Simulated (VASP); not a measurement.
## VASP 6.6.1 run: Cs$_{2}$O

INCAR

```
LCHARG = .FALSE.
NSW = 0
EDIFF = 1E-7
ISIF = 2
NBANDS = 19
GGA = PE
ISMEAR = -1
ISYM = -1
SIGMA = 0.02
LASPH = .TRUE.
ENCUT = 520
PREC = Accurate
LWAVE = .FALSE.
LREAL = .FALSE.
NELM = 120
IBRION = -1
```

KPOINTS

```
KPOINTS created by Atomic Simulation Environment
0
Gamma
4 4 4
0 0 0
```

POSCAR

```
O  Cs
 1.0000000000000000
     0.0599269897000000    3.6555463715999998    3.6555463715999998
     3.6555463715999998    0.0599269897000000    3.6555463715999998
     3.6555463715999998    3.6555463715999998    0.0599269897000000
 O   Cs
   1   2
Cartesian
 -0.0000000000000000  0.0000000000000000 -0.0000000000000000
  1.8467183308875825  1.8467183308875825  1.8467183308875825
  5.5243014020124184  5.5243014020124184  5.5243014020124184
```

The recommended PBE PAW datasets give the neutral cell 24 valence electrons.

Command

```
mpirun -np 1 vasp_std
```

**Question.** Predict the outcome of this run.

**Answer.** It converged. Results: gap between bands v and c on the k mesh 1.61 eV; least direct gap on the k mesh 1.85 eV; pressure 0.4 GPa. Band v is the last that the valence electrons fill when counted band by band, and c is the next.

OSZICAR

```
N       E                     dE             d eps       ncg     rms          rms(c)
DAV:   1     0.147092140189E+03    0.14709E+03   -0.10169E+04  2432   0.107E+03
DAV:   2    -0.350049638320E+01   -0.15059E+03   -0.14508E+03  3188   0.196E+02
DAV:   3    -0.143200771455E+02   -0.10820E+02   -0.10794E+02  2769   0.602E+01
DAV:   4    -0.144092896893E+02   -0.89213E-01   -0.89174E-01  3333   0.606E+00
DAV:   5    -0.144097826469E+02   -0.49296E-03   -0.49292E-03  2865   0.430E-01    0.107E+01
DAV:   6    -0.979292032133E+01    0.46169E+01   -0.31102E+01  2798   0.272E+01    0.632E+00
DAV:   7    -0.946779109882E+01    0.32513E+00   -0.35551E+00  2729   0.819E+00    0.207E+00
DAV:   8    -0.936027380165E+01    0.10752E+00   -0.14226E+00  2662   0.556E+00    0.123E+00
DAV:   9    -0.929371585598E+01    0.66558E-01   -0.54821E-01  3023   0.234E+00    0.485E-01
DAV:  10    -0.930317608228E+01   -0.94602E-02   -0.17511E-01  2636   0.134E+00    0.629E-01
DAV:  11    -0.929437098676E+01    0.88051E-02   -0.54314E-02  2749   0.699E-01    0.436E-02
DAV:  12    -0.929497255433E+01   -0.60157E-03   -0.25337E-03  2660   0.205E-01    0.988E-02
DAV:  13    -0.929466633696E+01    0.30622E-03   -0.16908E-03  2831   0.113E-01    0.775E-03
DAV:  14    -0.929467322880E+01   -0.68918E-05   -0.49555E-05  2910   0.333E-02    0.267E-03
DAV:  15    -0.929467682381E+01   -0.35950E-05   -0.74639E-06  2765   0.106E-02    0.591E-03
DAV:  16    -0.929467552129E+01    0.13025E-05   -0.11795E-05  3257   0.959E-03    0.195E-03
DAV:  17    -0.929467548165E+01    0.39646E-07   -0.76151E-07  2272   0.312E-03
   1 F= -.92946755E+01 E0= -.92946755E+01  d E =-.327530E-10
```

On sound settings PBE gives a gap of 1.61 eV on its mesh and a pressure of 0.4 GPa for the intended cell.

Time and hardware: the VASP run behind this (3 atoms in its input) took 2 min (wall time) on one MPI rank of Intel Xeon Platinum 8488C. The host was shared, so the time is rough.
